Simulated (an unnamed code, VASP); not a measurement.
**One calculation of Sr4LiS2, two programs**

The input INCAR:

```
  ALGO = Normal
  EDIFF = 1E-6
  EDIFFG = -0.08
  ENCUT = 600
  GGA = PE
  IBRION = 2
  ISIF = 3
  ISMEAR = 0
  LASPH = T
  LCHARG = F
  LREAL = F
  LWAVE = F
  NELM = 80
  NSW = 36
  PREC = Accurate
  SIGMA = 0.2
```

KPOINTS

```
k-points
0
Gamma
  3 3 3
```

Contents of POSCAR:

```
Sr4LiS2
1.0
    3.2525303000      1.8778492400      5.3442293000
   -3.2525303000      1.8778492400      5.3442293000
    0.0000000000     -3.7556984900      5.3442293000
Li Sr S
1 4 2
Direct
    0.5000000000      0.5000000000      0.5000000000
    0.5000000000      0.5000000000      0.0000000000
    0.0000000000      0.5000000000      0.5000000000
    0.5000000000      0.0000000000      0.5000000000
    0.0000000000      0.0000000000      0.0000000000
    0.8424200500      0.8424200500      0.8424200500
    0.1575799500      0.1575799500      0.1575799500
```

Input for the unnamed code:

```yaml
crystal:
  lattice:
    - [3.2525303, 1.87784924, 5.3442293]
    - [-3.2525303, 1.87784924, 5.3442293]
    - [0.0, -3.75569849, 5.3442293]
  atoms:
    - { symbol: Li, position: [0.5, 0.5, 0.5] }
    - { symbol: Sr, position: [0.5, 0.5, 0.0] }
    - { symbol: Sr, position: [0.0, 0.5, 0.5] }
    - { symbol: Sr, position: [0.5, 0.0, 0.5] }
    - { symbol: Sr, position: [0.0, 0.0, 0.0] }
    - { symbol: S, position: [0.84242005, 0.84242005, 0.84242005] }
    - { symbol: S, position: [0.15757995, 0.15757995, 0.15757995] }
basis:
  ecutwfc: 420
kpoints:
  mp_grid: { grid: [3, 3, 3] }
hamiltonian:
  xc: pbe
scf:
  occupations: { method: gaussian, width: 0.2 }
  lower_state_search: "off"
output:
  forces: true
  stress: true
  eigenvalues: true
relax:
  adjacent_minimum: "off"
  f_tol: 0.08
  max_steps: 16
  cell: { stress_tol: 0.8 }
```

Alike in both runs: task relaxation of cell and atoms; functional PBE; k mesh 3 × 3 × 3; occupations gaussian, width 0.2 eV; no spin polarisation.

```csv
,VASP,unnamed code
version,VASP 6.6.1,unnamed code
potentials or method,"VASP PAW PBE potentials, release 64 (Li_sv, Sr_sv, S)","scalar-relativistic, plane waves, PAW"
plane-wave cutoff (eV),600,420
valence electrons in the cell,55,55
```

```csv
,VASP,unnamed code,unnamed code less VASP
"gap on the k mesh at the Fermi level, each at its own relaxed structure (eV)",none,none,-
relaxed volume (Å³/atom),41.23,42.06,+0.834
relaxed cell length with the largest relative difference (Å),6.616,6.669,+0.0529
energy change over the relaxation (meV/atom),-1086,-1135,-49.3
```

A gap of «none» marks a metal or a gap that the smearing closes.

Caveats: the k mesh is coarse (spacing up to 0.39 Å⁻¹), so the values aren't converged; the cutoff is under 1.25 times the usual one of these potentials, so pressure, stress and relaxed cells hold a basis-set (Pulay) error (VASP); the volume moved by over 15 % (VASP).

Time and hardware:

|  | unnamed code | VASP |
| --- | --- | --- |
| wall time | 47 s | not given |
| run on | 1 thread | 1 core |
| processor | Intel Xeon Platinum 8375C (Ice Lake) | AMD EPYC 9R45 (Zen 5) |
| launch command | `dft run input.yaml --threads 1 --pin off --max-ram 2560MiB --backend cpu --events-out ev --progress --plain --runs-dir out` | `mpirun -np 1 vasp_std > vasp.out` |

Each time is that of a single run on a host shared with other jobs, which can slow it. The unnamed code's time covers its whole relaxation, of 17 steps. The unnamed code was a development build.
